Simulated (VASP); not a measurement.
Method: PBE GGA, VASP's PBE PAW potentials (set 64) (plane waves; VASP).

Gaps are without spin-orbit coupling.

### Question
Order these relaxed crystals by band gap, smallest first: BaS, Fm-3m (225); Li2S, Fm-3m (225); GaN, F-43m (216); ZrO2, P2_1/c (14).

### Answer
GaN, F-43m (216) (1.54 eV), BaS, Fm-3m (225) (2.16 eV), Li2S, Fm-3m (225) (3.39 eV), ZrO2, P2_1/c (14) (3.60 eV)
